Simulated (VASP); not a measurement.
VASP runs on MnSb (a trial cell in the zincblende structure, space group F-43m) share one base input (PBE GGA, plane waves, VASP's PBE PAW potentials (set 64)) and change the settings named in each case.

File POSCAR:
```
MnSb
1
    0.0000000000     3.1003300000     3.1003300000
    3.1003300000     0.0000000000     3.1003300000
    3.1003300000     3.1003300000     0.0000000000
Sb Mn
1 1
Direct
  0.2500000000   0.2500000000   0.2500000000
  0.0000000000   0.0000000000   0.0000000000
```

**KPOINTS**
```
Automatic mesh
0
Gamma
9 9 9
0 0 0
```

INCAR:
```
ALGO  =  Normal
EDIFF  =  1E-6
ENCUT  =  400
GGA  =  PE
ISIF  =  2
ISMEAR  =  1
ISPIN  =  2
LASPH  =  T
LCHARG  =  F
LMAXMIX  =  4
LORBIT  =  10
LREAL  =  F
LWAVE  =  F
MAGMOM  =  0.0 4.0
NELM  =  100
PREC  =  Accurate
SIGMA  =  0.1
SYSTEM  =  MnSb
```

POTCAR, in this order: Sb Mn_pv (PBE.64 set). Program: vasp_std.

| change | E(σ→0) (eV/atom) | pressure (GPa) | −TS (eV) |
|---|---|---|---|
| base run | -6.1418 | -0.63 | 0.0012 |
| LDAU = .TRUE., LDAUJ = 0 0, LDAUL = -1 2, LDAUTYPE = 2, LDAUU = 0 1.0 | -5.8974 | 0.37 | 0.0006 |
| LDAU = .TRUE., LDAUJ = 0 0, LDAUL = -1 2, LDAUTYPE = 2, LDAUU = 0 2.0 | -5.6777 | 1.37 | 0.0004 |
| LDAU = .TRUE., LDAUJ = 0 0, LDAUL = -1 2, LDAUTYPE = 2, LDAUU = 0 3.0 | -5.4803 | 2.40 | 0.0002 |
| LDAU = .TRUE., LDAUJ = 0 0, LDAUL = -1 2, LDAUTYPE = 2, LDAUU = 0 4.0 | -5.3024 | 3.36 | 0.0001 |
| LDAU = .TRUE., LDAUJ = 0 0, LDAUL = -1 2, LDAUTYPE = 2, LDAUU = 0 5.0 | -5.1416 | 4.22 | 0.0002 |
| LDAU = .TRUE., LDAUJ = 0 0, LDAUL = -1 2, LDAUTYPE = 2, LDAUU = 0 6.0 | -4.9955 | 5.05 | 0.0003 |
| LDAU = .TRUE., LDAUJ = 0 0, LDAUL = -1 2, LDAUTYPE = 2, LDAUU = 0 8.0 | -4.7402 | 6.46 | 0.0008 |
| LDAU = .TRUE., LDAUJ = 0 0, LDAUL = -1 2, LDAUTYPE = 2, LDAUU = 0 5.0, LMAXMIX = 2 | -5.1416 | 4.21 | 0.0002 |
 Energies of different potentials or functionals have different zeros. The moments were started parallel, and other spin orders were not tried in this run. Unless said otherwise, spin-orbit coupling is left out, though it shifts the bands of the heavy elements here.

Left out are runs that ran out of time, are held back, or changed the cell or the kind of run, fixed moments of cells without a moment, rows past the twelfth, gaps on odd meshes, pressures of charged cells and columns that move by less than the noise.

The structure was generated: MnSb was put into the zincblende type (F-43m), which need not be its known phase. The cell was not relaxed at this level.
